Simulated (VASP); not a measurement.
Method: PBE GGA, VASP's PBE PAW potentials (set 64) (plane waves; VASP).

VASP input:

POSCAR:
```
C8
1.0
  3.5736796592   0.0000000000   0.0000000000
  0.0000000000   3.5736796592   0.0000000000
  0.0000000000   0.0000000000   3.5736796592
C
8
Cart
  0.0000000000   0.0000000000   0.0000000000
  0.8934199148   0.8934199148   0.8934199148
  1.7868398296   1.7868398296   0.0000000000
  2.6802597444   2.6802597444   0.8934199148
  1.7868398296   0.0000000000   1.7868398296
  2.6802597444   0.8934199148   2.6802597444
  0.0000000000   1.7868398296   1.7868398296
  0.8934199148   2.6802597444   2.6802597444
```

INCAR:
```
ALGO=Normal
EDIFF=1E-6
EDIFFG=-0.02
ENCUT=500
GGA=PE
IBRION=2
ISIF=3
ISMEAR=0
LASPH=T
LCHARG=F
LREAL=F
LWAVE=F
NELM=100
NSW=60
PREC=Accurate
SIGMA=0.05
SYSTEM=C8
```

**KPOINTS**
```
Automatic mesh
0
Gamma
6 6 6
0 0 0
```

POTCAR, in this order: C (PBE.64 set). Program: vasp_std.

Output of the run:

File OUTCAR:
```
 ion  position               nearest neighbor table
   1  0.000  0.000  0.000-   2 1.55   4 1.55   6 1.55   8 1.55
   2  0.250  0.250  0.250-   1 1.55   3 1.55   5 1.55   7 1.55
   3  0.500  0.500  0.000-   2 1.55   4 1.55   6 1.55   8 1.55
   4  0.750  0.750  0.250-   1 1.55   3 1.55   5 1.55   7 1.55
   5  0.500  0.000  0.500-   2 1.55   4 1.55   6 1.55   8 1.55
   6  0.750  0.250  0.750-   1 1.55   3 1.55   5 1.55   7 1.55
   7  0.000  0.500  0.500-   2 1.55   4 1.55   6 1.55   8 1.55
   8  0.250  0.750  0.750-   1 1.55   3 1.55   5 1.55   7 1.55
  LATTYP: Found a simple cubic cell.
 ALAT       =     3.5736796592
 Subroutine PRICEL returns following result:
  LATTYP: Found a face centered cubic cell.
 ALAT       =     3.5736796592
 Subroutine GETGRP returns: Found 48 space group operations
The static configuration has the point symmetry T_d .
 The point group associated with its full space group is O_h .
The dynamic configuration has the point symmetry T_d .
 Subroutine INISYM returns: Found 48 space group operations
 Subroutine IBZKPT returns following result:
 Found     20 irreducible k-points:

 Following reciprocal coordinates:
            Coordinates               Weight
  0.000000  0.000000  0.000000      1.000000
...
```

**OSZICAR**
```
       N       E                     dE             d eps       ncg     rms          rms(c)
DAV:   1     0.827253162504E+02    0.82725E+02   -0.17048E+04   840   0.145E+03
DAV:   2    -0.705094320713E+02   -0.15323E+03   -0.14439E+03  1205   0.252E+02
DAV:   3    -0.751973546061E+02   -0.46879E+01   -0.46608E+01  1031   0.442E+01
DAV:   4    -0.752535238804E+02   -0.56169E-01   -0.56057E-01  1091   0.515E+00
DAV:   5    -0.752545029034E+02   -0.97902E-03   -0.97866E-03  1031   0.646E-01    0.111E+01
DAV:   6    -0.733712491410E+02    0.18833E+01   -0.13260E+00  1000   0.731E+00    0.662E+00
DAV:   7    -0.727372184210E+02    0.63403E+00   -0.15387E+00   940   0.803E+00    0.149E+00
DAV:   8    -0.727435420409E+02   -0.63236E-02   -0.30344E-02  1031   0.114E+00    0.745E-02
DAV:   9    -0.727436964894E+02   -0.15445E-03   -0.47433E-04  1064   0.159E-01    0.329E-02
DAV:  10    -0.727437725000E+02   -0.76011E-04   -0.76114E-05  1000   0.735E-02    0.665E-03
DAV:  11    -0.727437709611E+02    0.15389E-05   -0.37464E-06   892   0.129E-02    0.648E-04
DAV:  12    -0.727437710027E+02   -0.41628E-07   -0.14034E-07   710   0.310E-03
   1 F= -.72743771E+02 E0= -.72743771E+02  d E =-.727438E+02
```

**OUTCAR**
```
------------------------ aborting loop because EDIFF is reached ----------------------------------------
  FORCE on cell =-STRESS in cart. coord.  units (eV):
  Direction    XX          YY          ZZ          XY          YZ          ZX
  --------------------------------------------------------------------------------------
  Total       -0.0073782     -0.0073782     -0.0073782      0.0000000     -0.0000000      0.0000000
  in kB       -0.2590085     -0.2590085     -0.2590085      0.0000000     -0.0000000      0.0000000
  external PRESSURE =      -0.2590085 kB  Pullay stress =       0.0000000 kB
  volume of cell :       45.64
      direct lattice vectors                 reciprocal lattice vectors
     3.573679659  0.000000000  0.000000000     0.279823626  0.000000000  0.000000000
     0.000000000  3.573679659  0.000000000     0.000000000  0.279823626  0.000000000
     0.000000000  0.000000000  3.573679659     0.000000000  0.000000000  0.279823626
 POSITION                                       TOTAL-FORCE (eV/Angst)
 -----------------------------------------------------------------------------------
      0.00000      0.00000      0.00000         0.000000      0.000000      0.000000
      0.89342      0.89342      0.89342        -0.000000      0.000000     -0.000000
      1.78684      1.78684      0.00000         0.000000      0.000000      0.000000
      2.68026      2.68026      0.89342        -0.000000      0.000000     -0.000000
      1.78684      0.00000      1.78684         0.000000      0.000000      0.000000
      2.68026      0.89342      2.68026        -0.000000     -0.000000     -0.000000
      0.00000      1.78684      1.78684         0.000000     -0.000000      0.000000
      0.89342      2.68026      2.68026        -0.000000     -0.000000     -0.000000
 -----------------------------------------------------------------------------------
    total drift:                                0.000000      0.000000      0.000000
  FREE ENERGIE OF THE ION-ELECTRON SYSTEM (eV)
  ---------------------------------------------------
  free  energy   TOTEN  =       -72.7437710027 eV

  energy  without entropy=      -72.7437710027  energy(sigma->0) =      -72.74377100

 reached required accuracy - stopping structural energy minimisation
```
(Selected blocks of OUTCAR.)

The cell is a supercell.
